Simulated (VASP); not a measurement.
# Driving VASP from ASE on ZnAg, part 2 of 3

Do ASE scripts that read ZnAg from different structure formats give one answer, and do several routes find one equilibrium volume? All runs use r2SCAN. Left out of this account: 1 further run (fields: a reference on another mesh). The start is a cell from a database of measured crystal structures.

VASP 6.6.1; r2SCAN; plane waves and PAW (Zn, Ag).

So far. Step 3 (Total energy, forces and stress (r2SCAN, through ASE) …): The energy lies -7.41 meV an atom from the first script, on another mesh.

## (4) Full relaxation (r2SCAN, through ASE)

The start need not lie at this functional's minimum. ISIF = 3 frees volume, shape and positions, and EDIFFG sets the threshold on forces and stress at which the search stops.

Input file run.py:

```python
import numpy as np
from ase.calculators.vasp import Vasp
from ase.io import read

atoms = read('ZnAg.cif')

calc = Vasp(
    xc='r2scan',
    pp='PBE',
    prec='Accurate',
    encut=400,
    ediff=1e-06,
    nelm=100,
    ismear=-1,
    sigma=0.05,
    lreal=False,
    algo='Normal',
    lasph=True,
    nbands=17,
    lorbit=11,
    lwave=False,
    lcharg=False,
    kpar=2,
    ibrion=2,
    nsw=60,
    isif=3,
    ediffg=-0.01,
    pp_version='64',
    setups={'Zn': '', 'Ag': ''},
    kpts=(12, 12, 12),
    gamma=True,
    txt='vasp.out',
)
atoms.calc = calc

print("energy (eV):", round(atoms.get_potential_energy(), 6))
print("Fermi level (eV):", round(calc.get_fermi_level(), 4))
print("forces (eV/A):")
print(np.round(atoms.get_forces(), 4))
print("stress (GPa, Voigt, tension positive):", np.round(atoms.get_stress() * 160.21766, 3))
print("cell (A, degrees):", np.round(atoms.cell.cellpar(), 4))
print("volume (A^3):", round(atoms.get_volume(), 4))
print("positions:")
print(np.round(atoms.get_scaled_positions(), 5))
```

Input file ZnAg.cif:

```cif
data_ZnAg
_cell_length_a 3.15600000
_cell_length_b 3.15600000
_cell_length_c 3.15600000
_cell_angle_alpha 90.00000000
_cell_angle_beta 90.00000000
_cell_angle_gamma 90.00000000
_space_group_name_H-M_alt 'P1'
_space_group_name_Hall 'P 1'
_space_group_IT_number 1
loop_
_space_group_symop_operation_xyz
'x,y,z'
loop_
_atom_site_label
_atom_site_type_symbol
_atom_site_symmetry_multiplicity
_atom_site_Wyckoff_symbol
_atom_site_fract_x
_atom_site_fract_y
_atom_site_fract_z
_atom_site_occupancy
Zn1 Zn 1 a 0.5000000000 0.5000000000 0.5000000000 1
Ag1 Ag 1 a 0.0000000000 0.0000000000 0.0000000000 1
```

PAW data sets: Zn and Ag (PBE family, release 64).

Command:

```bash
export ASE_VASP_COMMAND="mpirun -np 2 vasp_std"
python run.py
```

The log of the run:

```text
energy (eV): -30.318762
Fermi level (eV): 6.3983
forces (eV/A):
[[-0.  0.  0.]
 [ 0. -0.  0.]]
stress (GPa, Voigt, tension positive): [0.077 0.077 0.077 0.    0.    0.   ]
cell (A, degrees): [ 3.1398  3.1398  3.1398 90.     90.     90.    ]
volume (A^3): 30.9542
positions:
[[0.5 0.5 0.5]
 [0.  0.  0. ]]
```

Wall time 68 s (2 MPI ranks of Intel Xeon Platinum 8488C (Sapphire Rapids), shared host); peak memory 0.31 GiB.

The INCAR that ASE wrote:

```
ENCUT = 400.000000
SIGMA = 0.050000
EDIFF = 1.00e-06
EDIFFG = -1.00e-02
ALGO = Normal
METAGGA = R2SCAN
PREC = Accurate
IBRION = 2
ISIF = 3
ISMEAR = -1
KPAR = 2
LORBIT = 11
NBANDS = 17
NELM = 100
NSW = 60
LASPH = .TRUE.
LCHARG = .FALSE.
LWAVE = .FALSE.
LREAL = .FALSE.
```

ASE turned this into the KPOINTS:

```
KPOINTS created by Atomic Simulation Environment
0
Gamma
12 12 12
0 0 0
```

VASP's own log, vasp.out:

```text
[... set-up lines as in an earlier step ...]
 entering main loop
       N       E                     dE             d eps       ncg     rms          rms(c)
[... 13 cycles as in an earlier step ...]
   1 F= -.30317535E+02 E0= -.30315861E+02  d E =-.303175E+02
 curvature:   0.00 expect dE= 0.000E+00 dE for cont linesearch  0.000E+00
 trial: gam= 0.00000 g(F)=  0.000E+00 g(S)=  0.811E-02 ort = 0.000E+00 (trialstep = 0.100E+01)
 search vector abs. value=  0.811E-02
 bond charge predicted
       N       E                     dE             d eps       ncg     rms          rms(c)
DAV:   1    -0.305103774631E+02   -0.19284E+00   -0.22835E+00  2940   0.252E+01    0.297E+00
DAV:   2    -0.303308424242E+02    0.17954E+00   -0.52475E-01  2970   0.155E+01    0.916E-01
DAV:   3    -0.303243081656E+02    0.65343E-02   -0.11747E-02  2978   0.102E+00    0.583E-01
DAV:   4    -0.303197659693E+02    0.45422E-02   -0.13023E-03  4023   0.137E+00    0.404E-02
DAV:   5    -0.303197698825E+02   -0.39132E-05   -0.40072E-04  3319   0.430E-01    0.178E-02
DAV:   6    -0.303197756952E+02   -0.58127E-05   -0.14086E-05  3091   0.323E-02    0.111E-02
DAV:   7    -0.303197752829E+02    0.41223E-06   -0.19175E-06  2643   0.231E-02
   2 F= -.30319775E+02 E0= -.30318066E+02  d E =-.224009E-02
[...]
3 F= -.30320465E+02 E0= -.30318770E+02  d E =-.292952E-02
 curvature:  -0.31 expect dE=-0.175E-04 dE for cont linesearch -0.175E-04
 ZBRENT: interpolating
 opt :   0.6343  next Energy=   -30.320483 (dE=-0.295E-02)
 bond charge predicted
       N       E                     dE             d eps       ncg     rms          rms(c)
DAV:   1    -0.303210068857E+02   -0.54214E-03   -0.64516E-03  2938   0.137E+00    0.157E-01
DAV:   2    -0.303204628365E+02    0.54405E-03   -0.13909E-03  2978   0.746E-01    0.504E-02
DAV:   3    -0.303204531107E+02    0.97258E-05   -0.29756E-05  3100   0.511E-02    0.323E-02
DAV:   4    -0.303204540231E+02   -0.91248E-06   -0.38436E-06  3220   0.630E-02
   4 F= -.30320454E+02 E0= -.30318762E+02  d E =-.291883E-02
 curvature:  -0.32 expect dE=-0.514E-05 dE for cont linesearch -0.514E-05
 trial: gam=-0.04272 g(F)=  0.412E-64 g(S)=  0.162E-04 ort = 0.363E-03 (trialstep = 0.927E+00)
 search vector abs. value=  0.325E-07
 reached required accuracy - stopping structural energy minimisation
```

From OUTCAR (step 4):

```text
The static configuration has the point symmetry O_h .

 Found     84 irreducible k-points:

   NELECT =      23.0000    total number of electrons

 E-fermi :   6.3983

 k-point     1 :       0.0000    0.0000    0.0000
  band No.  band energies     occupation
    ...
      7       0.6222      2.00000
      8       0.6222      2.00000
      9       1.8202      2.00000
     10       1.8202      2.00000
     11       1.8202      2.00000
     12      12.1550      0.00000
     13      12.1550      0.00000
     14      12.1550      0.00000
     15      17.6705      0.00000
     16      17.8626      0.00000
    ...

 k-point     2 :       0.0833    0.0000    0.0000
  band No.  band energies     occupation
    ...
      7       0.6059      2.00000
      8       0.6500      2.00000
      9       1.7572      2.00000
     10       1.7572      2.00000
     11       1.8113      2.00000
     12      11.1713      0.00000
     13      12.3574      0.00000
     14      12.3574      0.00000
     15      17.7741      0.00000
     16      17.8541      0.00000
    ...

  Total       -0.0149715     -0.0149715     -0.0149715     -0.0000000      0.0000000     -0.0000000
  in kB       -0.7749208     -0.7749208     -0.7749208     -0.0000000      0.0000000     -0.0000000
  external PRESSURE =      -0.7749208 kB  Pullay stress =       0.0000000 kB

  energy-cutoff  :      400.00
  volume of cell :       30.95
      direct lattice vectors                 reciprocal lattice vectors
     3.139832514 -0.000000000 -0.000000000     0.318488326  0.000000000  0.000000000
    -0.000000000  3.139832514 -0.000000000     0.000000000  0.318488326 -0.000000000
    -0.000000000  0.000000000  3.139832514     0.000000000  0.000000000  0.318488326

 POSITION                                       TOTAL-FORCE (eV/Angst)
 -----------------------------------------------------------------------------------
      1.56992      1.56992      1.56992        -0.000000      0.000000      0.000000
      0.00000      0.00000      0.00000         0.000000     -0.000000      0.000000
 -----------------------------------------------------------------------------------
    total drift:                                0.000000      0.000000     -0.000000

  FREE ENERGIE OF THE ION-ELECTRON SYSTEM (eV)
  ---------------------------------------------------
  free  energy   TOTEN  =       -30.3204540231 eV

  energy  without entropy=      -30.3170692837  energy(sigma->0) =      -30.31876165

 reached required accuracy - stopping structural energy minimisation

 total charge
# of ion       s       p       d       tot
------------------------------------------
    1        0.554   0.444   9.756  10.754
    2        0.466   0.390   9.122   9.978
--------------------------------------------------
tot          1.019   0.835  18.877  20.731

[... 7 parts as in an earlier step ...]

[... 5 further parts left out ...]
```

CONTCAR:

```
Zn Ag
   1.00000000000000
     3.1398325135123728   -0.0000000000000000   -0.0000000000000000
    -0.0000000000000000    3.1398325135123728   -0.0000000000000000
    -0.0000000000000000    0.0000000000000000    3.1398325135123728
  Zn              Ag
     1     1
Direct
     0.5000000000000000    0.5000000000000000    0.5000000000000000
     0.0000000000000000    0.0000000000000000    0.0000000000000000
```

The run keeps the 48 symmetry operations of its start, so it cannot find a distortion of lower symmetry.

Relaxation path:

```csv
step,energy less that of the first step (eV),largest force (eV/Å),pressure (GPa),volume (Å³)
1,0.0000,0.0000,-1.71,31.43
2,-0.0022,0.0000,1.00,30.68
3,-0.0029,0.0000,0.14,30.91
4,-0.0029,0.0000,-0.08,30.95
```

```
conventional cell, symmetrised  before  after  change
                         a (Å)   3.156  3.140  -0.5 %
                         b (Å)   3.156  3.140  -0.5 %
                         c (Å)   3.156  3.140  -0.5 %
              volume (Å³/atom)   15.72  15.48  -1.5 %
```

The relaxed structure:

```
Zn Ag
1.0
     3.13983    0.00000    0.00000
     0.00000    3.13983    0.00000
     0.00000    0.00000    3.13983
Zn Ag
1 1
Direct
  0.50000 0.50000 0.50000
  0.00000 0.00000 0.00000
```

Numbers from this step:

| Quantity | Value |
| --- | --- |
| irreducible k points | 84 |
| free energy (TOTEN) | -30.32 eV |
| energy at zero smearing | -30.32 eV |
| Fermi energy | 6.398 eV |
| pressure | -0.07749 GPa |
| SCF cycles over all ionic steps | 30 |

It ends with forces that vanish by symmetry and a pressure of -0.08 GPa.

## (5) Energy against volume, from ASE (r2SCAN)

An ASE loop scales the volume and fits the energies, which gives the bulk modulus from energies alone.

Input file run.py:

```python
import numpy as np
from ase.calculators.vasp import Vasp
from ase.io import read
from ase.eos import EquationOfState
from ase.units import GPa

atoms = read('structure.vasp')

calc = Vasp(
    xc='r2scan',
    pp='PBE',
    prec='Accurate',
    encut=400,
    ediff=1e-06,
    nelm=100,
    ismear=-1,
    sigma=0.05,
    lreal=False,
    algo='Normal',
    lasph=True,
    nbands=17,
    lorbit=11,
    lwave=False,
    lcharg=False,
    kpar=2,
    isif=2,
    pp_version='64',
    setups={'Zn': '', 'Ag': ''},
    kpts=(12, 12, 12),
    gamma=True,
    txt='vasp.out',
)
atoms.calc = calc

cell, volumes, energies = atoms.get_cell(), [], []
for x in [0.94, 0.96, 0.98, 1.0, 1.02, 1.04, 1.06]:
    atoms.set_cell(cell * x ** (1 / 3), scale_atoms=True)
    volumes.append(atoms.get_volume())
    energies.append(atoms.get_potential_energy())
    print(f"{x:.2f}  V = {volumes[-1]:.4f} A^3  E = {energies[-1]:.6f} eV")
v0, e0, b0 = EquationOfState(volumes, energies, eos="birchmurnaghan").fit()
print(f"V0 = {v0:.4f} A^3  E0 = {e0:.6f} eV  B0 = {b0 / GPa:.2f} GPa")
```

Input file structure.vasp:

```
ZnAg
1.0
    3.1560000000      0.0000000000      0.0000000000
    0.0000000000      3.1560000000      0.0000000000
    0.0000000000      0.0000000000      3.1560000000
Zn Ag
1 1
Direct
    0.5000000000      0.5000000000      0.5000000000
    0.0000000000      0.0000000000      0.0000000000
```

The log of the run:

```text
0.94  V = 29.5487 A^3  E = -30.286910 eV
0.96  V = 30.1774 A^3  E = -30.305807 eV
0.98  V = 30.8061 A^3  E = -30.314729 eV
1.00  V = 31.4348 A^3  E = -30.315861 eV
1.02  V = 32.0635 A^3  E = -30.307122 eV
1.04  V = 32.6922 A^3  E = -30.291603 eV
1.06  V = 33.3209 A^3  E = -30.269832 eV
V0 = 31.1323 A^3  E0 = -30.316222 eV  B0 = 107.77 GPa
```

It took 3.7 min on 2 MPI ranks; peak memory 0.3 GiB.

ASE turned this into the INCAR:

```
ENCUT = 400.000000
SIGMA = 0.050000
EDIFF = 1.00e-06
ALGO = Normal
METAGGA = R2SCAN
PREC = Accurate
ISIF = 2
ISMEAR = -1
KPAR = 2
LORBIT = 11
NBANDS = 17
NELM = 100
LASPH = .TRUE.
LCHARG = .FALSE.
LWAVE = .FALSE.
LREAL = .FALSE.
```

ASE turned this into the KPOINTS:

```
KPOINTS created by Atomic Simulation Environment
0
Gamma
12 12 12
0 0 0
```

VASP's own log, vasp.out (the last of its runs):

```text
[banner, memory and clock lines left out]
running    2 mpi-ranks, on    1 nodes
 distrk:  each k-point on    1 cores,    2 groups
 distr:  one band on    1 cores,    1 groups

 POSCAR found type information on POSCAR ZnAg
 POSCAR found :  2 types and       2 ions
 [... a notice as in an earlier step ...]

 LDA part: xc-table for (None), standard interpolation
 POSCAR, INCAR and KPOINTS ok, starting setup
 FFT: planning ... GRIDC
 FFT: planning ... GRID_SOFT
 FFT: planning ... GRID
 WAVECAR not read
 WARNING: random wavefunctions but no delay for mixing, default for NELMDL
 entering main loop
       N       E                     dE             d eps       ncg     rms          rms(c)
DAV:   1     0.818897682573E+02    0.81890E+02   -0.10062E+04  2905   0.146E+03
DAV:   2    -0.315512767949E+02   -0.11344E+03   -0.10912E+03  2897   0.287E+02
DAV:   3    -0.354064506762E+02   -0.38552E+01   -0.38415E+01  3198   0.642E+01
DAV:   4    -0.354345183258E+02   -0.28068E-01   -0.28062E-01  3308   0.472E+00
DAV:   5    -0.354348908455E+02   -0.37252E-03   -0.37251E-03  3183   0.546E-01    0.640E+00
DAV:   6    -0.303076225399E+02    0.51273E+01   -0.65828E+00  2939   0.318E+01    0.571E+00
DAV:   7    -0.302583316054E+02    0.49291E-01   -0.25133E-01  2994   0.684E+00    0.310E+00
DAV:   8    -0.302758965433E+02   -0.17565E-01   -0.11777E-01  3157   0.406E+00    0.574E-01
DAV:   9    -0.302709388777E+02    0.49577E-02   -0.26034E-02  2981   0.216E+00    0.929E-02
DAV:  10    -0.302713250525E+02   -0.38617E-03   -0.95429E-04  3077   0.315E-01    0.739E-02
DAV:  11    -0.302716628849E+02   -0.33783E-03   -0.11556E-03  3193   0.517E-01    0.692E-02
DAV:  12    -0.302715850146E+02    0.77870E-04   -0.74147E-05  3205   0.166E-01    0.200E-02
DAV:  13    -0.302715542986E+02    0.30716E-04   -0.40888E-05  3275   0.970E-02    0.338E-03
DAV:  14    -0.302715553160E+02   -0.10173E-05   -0.30241E-06  2835   0.176E-02    0.352E-03
DAV:  15    -0.302715580748E+02   -0.27589E-05   -0.28393E-07  1479   0.104E-02    0.553E-04
DAV:  16    -0.302715578994E+02    0.17543E-06   -0.43446E-08  1472   0.448E-03
   1 F= -.30271558E+02 E0= -.30269832E+02  d E =-.345115E-02
```

From OUTCAR (step 5):

```text
   ENCUT  =  400.0 eV  29.40 Ry    5.42 a.u.   5.25  5.25  5.25*2*pi/ulx,y,z

   NELECT =      23.0000    total number of electrons

 E-fermi :   5.6238

 k-point     1 :       0.0000    0.0000    0.0000
  band No.  band energies     occupation
    ...
      7       0.0766      2.00000
      8       0.0766      2.00000
      9       1.1615      2.00000
     10       1.1615      2.00000
     11       1.1615      2.00000
     12      11.1767      0.00000
     13      11.1767      0.00000
     14      11.1767      0.00000
     15      15.8545      0.00000
     16      16.5914      0.00000
    ...

  Total       -1.3900264     -1.3900264     -1.3900264      0.0000000     -0.0000000     -0.0000000
  in kB      -66.8369735    -66.8369735    -66.8369735      0.0000000     -0.0000000     -0.0000000
  external PRESSURE =     -66.8369735 kB  Pullay stress =       0.0000000 kB

 POSITION                                       TOTAL-FORCE (eV/Angst)
 -----------------------------------------------------------------------------------
      1.60895      1.60895      1.60895         0.000000      0.000000      0.000000
      0.00000      0.00000      0.00000         0.000000      0.000000      0.000000
 -----------------------------------------------------------------------------------
    total drift:                                0.000000      0.000000     -0.000000

  FREE ENERGIE OF THE ION-ELECTRON SYSTEM (eV)
  ---------------------------------------------------
  free  energy   TOTEN  =       -30.2715578994 eV

  energy  without entropy=      -30.2681067483  energy(sigma->0) =      -30.26983232

[... 4 parts as in an earlier step ...]

[... 12 further parts left out ...]
```

Numbers from this step:

- bulk modulus: 107.8 GPa
- equilibrium volume of the fit: 15.57 Å³/atom

The fitted volume lies +0.58 % from the relaxed one.

## (6) Relaxation driven by ASE (r2SCAN)

Here ASE drives the relaxation and calls VASP for forces and stress at each step.

Input file run.py:

```python
import numpy as np
from ase.calculators.vasp import Vasp
from ase import Atoms
from ase.optimize import BFGS
from ase.filters import FrechetCellFilter

atoms = Atoms(['Zn', 'Ag'],
              cell=[[3.156, 0.0, 0.0], [0.0, 3.156, 0.0], [0.0, 0.0, 3.156]],
              scaled_positions=[[0.5, 0.5, 0.5], [0.0, 0.0, 0.0]],
              pbc=True)

calc = Vasp(
    xc='r2scan',
    pp='PBE',
    prec='Accurate',
    encut=400,
    ediff=1e-06,
    nelm=100,
    ismear=-1,
    sigma=0.05,
    lreal=False,
    algo='Normal',
    lasph=True,
    nbands=17,
    lorbit=11,
    lwave=False,
    lcharg=False,
    kpar=2,
    isif=2,
    pp_version='64',
    setups={'Zn': '', 'Ag': ''},
    kpts=(12, 12, 12),
    gamma=True,
    txt='vasp.out',
)
atoms.calc = calc

BFGS(FrechetCellFilter(atoms)).run(fmax=0.02, steps=30)
print("cell (A, degrees):", np.round(atoms.cell.cellpar(), 4))
print("volume (A^3):", round(atoms.get_volume(), 4))
print("energy (eV):", round(atoms.get_potential_energy(), 6))
print("Fermi level (eV):", round(calc.get_fermi_level(), 4))
print("forces (eV/A):")
print(np.round(atoms.get_forces(), 4))
print("stress (GPa, Voigt, tension positive):", np.round(atoms.get_stress() * 160.21766, 3))
```

The log of the run:

```text
Step     Time          Energy          fmax
BFGS:    0 --:--:--      -30.317535        0.167402
BFGS:    1 --:--:--      -30.318197        0.130253
BFGS:    2 --:--:--      -30.317130        0.010036
cell (A, degrees): [ 3.139  3.139  3.139 90.    90.    90.   ]
volume (A^3): 30.9308
energy (eV): -30.315437
Fermi level (eV): 6.406
forces (eV/A):
[[0. 0. 0.]
 [0. 0. 0.]]
stress (GPa, Voigt, tension positive): [-0.104 -0.104 -0.104 -0.    -0.     0.   ]
```

It took 86 s on 2 MPI ranks; peak memory 0.28 GiB.

The INCAR that ASE wrote:

```
ENCUT = 400.000000
SIGMA = 0.050000
EDIFF = 1.00e-06
ALGO = Normal
METAGGA = R2SCAN
PREC = Accurate
ISIF = 2
ISMEAR = -1
KPAR = 2
LORBIT = 11
NBANDS = 17
NELM = 100
LASPH = .TRUE.
LCHARG = .FALSE.
LWAVE = .FALSE.
LREAL = .FALSE.
```

ASE turned this into the KPOINTS:

```
KPOINTS created by Atomic Simulation Environment
0
Gamma
12 12 12
0 0 0
```

vasp.out (the last of its runs):

```text
[... set-up lines as in an earlier step ...]
 entering main loop
       N       E                     dE             d eps       ncg     rms          rms(c)
DAV:   1     0.784683019960E+02    0.78468E+02   -0.10037E+04  2928   0.150E+03
DAV:   2    -0.319430330765E+02   -0.11041E+03   -0.10651E+03  2915   0.285E+02
DAV:   3    -0.354129605756E+02   -0.34699E+01   -0.34595E+01  3297   0.615E+01
DAV:   4    -0.354371586882E+02   -0.24198E-01   -0.24194E-01  3190   0.437E+00
DAV:   5    -0.354375217819E+02   -0.36309E-03   -0.36309E-03  3263   0.546E-01    0.746E+00
DAV:   6    -0.303451534323E+02    0.50924E+01   -0.64575E+00  2926   0.320E+01    0.600E+00
DAV:   7    -0.303073591794E+02    0.37794E-01   -0.24260E-01  2924   0.719E+00    0.336E+00
DAV:   8    -0.303212278119E+02   -0.13869E-01   -0.96462E-02  3137   0.372E+00    0.539E-01
DAV:   9    -0.303165720623E+02    0.46557E-02   -0.21423E-02  2979   0.206E+00    0.844E-02
DAV:  10    -0.303170340117E+02   -0.46195E-03   -0.11425E-03  3073   0.448E-01    0.417E-02
DAV:  11    -0.303172411098E+02   -0.20710E-03   -0.62084E-04  3059   0.280E-01    0.443E-02
DAV:  12    -0.303171272180E+02    0.11389E-03   -0.16996E-04  3087   0.223E-01    0.129E-02
DAV:  13    -0.303171311485E+02   -0.39305E-05   -0.36773E-06  3037   0.240E-02    0.581E-03
DAV:  14    -0.303171286919E+02    0.24566E-05   -0.20638E-07  1499   0.566E-03    0.607E-03
DAV:  15    -0.303171298330E+02   -0.11411E-05   -0.40314E-07  1530   0.113E-02    0.987E-04
DAV:  16    -0.303171301326E+02   -0.29953E-06   -0.69174E-08  1468   0.392E-03
   1 F= -.30317130E+02 E0= -.30315437E+02  d E =-.338631E-02
```

[end of part 2 of 3]

[Lines on the potential files, build, host, timing and source positions are cut from VASP's logs without a mark.]

[Logs are printed without paths, hosts, clocks, repeated set-up lines and the standing remarks that a program may print on its own settings, such as how far it seeks lower states.]

[Hosts, paths, dates, database ids (printed as entryN), source tags and the programs' standing remarks are cut or masked in the printed files.]

[A measured line is paired with the nearest computed mode of its activity, which favours agreement.]

[In band tables of VASP the shares of atoms and orbitals are scaled to a sum of 1 inside the atoms' spheres.]
